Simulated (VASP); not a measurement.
Input of a VASP 6.6.1 run:

Contents of INCAR:

```
SYSTEM = Ge5Br
PREC = Accurate
ENCUT = 520
EDIFF = 1E-7
ISMEAR = 0
SIGMA = 0.03
LREAL = .FALSE.
LASPH = .TRUE.
NELM = 100
ALGO = Normal
ISIF = 2
LWAVE = .FALSE.
LCHARG = .TRUE.
LDIPOL = .TRUE.
IDIPOL = 3
DIPOL = 0.5 0.5 0.500
GGA = PE
IVDW = 12
LVHAR = .TRUE.
LVACPOTAV = .TRUE.
KPAR = 4
```

The input KPOINTS:

```
Automatic mesh
0
G
  7 7 1
  0 0 0
```

The input POSCAR:

```
Ge5Br                                   
1.0
    4.0330683600      0.0000000000      0.0000000000
   -2.0165342300      3.4927396400      0.0000000000
    0.0000000000      0.0000000000     32.6751571600
  Ge              Br            
    10     2
Direct
     0.0000000000000000    0.0000000000000000    0.2871558787429702
     0.6666669999999968    0.3333330000000032    0.3112606462947405
     0.6666669999999968    0.3333330000000032    0.3868321138381579
     0.3333330000000032    0.6666669999999968    0.4120078423813723
     0.3333330000000032    0.6666669999999968    0.4874843074686046
     0.0000000000000000    0.0000000000000000    0.5125156925313955
     0.0000000000000000    0.0000000000000000    0.5879952276186262
     0.6666669999999968    0.3333330000000032    0.6131709561618407
     0.6666669999999968    0.3333330000000032    0.6887393537052594
     0.3333330000000032    0.6666669999999968    0.7128441212570299
     0.3333330000000032    0.6666669999999968    0.7840820053108292
     0.0000000000000000    1.0000000000000000    0.2159179946891709
```

Potentials or basis: VASP PAW PBE potentials, release 64 (Ge_d, Br).

The run is started by

```bash
$ cat potpaw_PBE.64/Ge_d/POTCAR potpaw_PBE.64/Br/POTCAR > POTCAR
$ mpirun -np 4 vasp_std > vasp.out
```

(1) What does it give for the dispersion energy per atom?

(2) What does it give for the ionisation potential of the upper face?

(3) Estimate the largest force.

(4) Estimate the band gap on the k mesh.

Results:

(1) -0.256 eV.

(2) 5.44 eV.

(3) 0.006 eV/Å.

(4) 0.09 eV, direct.

Time and hardware: the VASP run behind this took 3.3 min (wall time) on 4 MPI ranks of Intel Xeon Platinum 8488C (Sapphire Rapids). The host was shared with other jobs, which can slow a run.
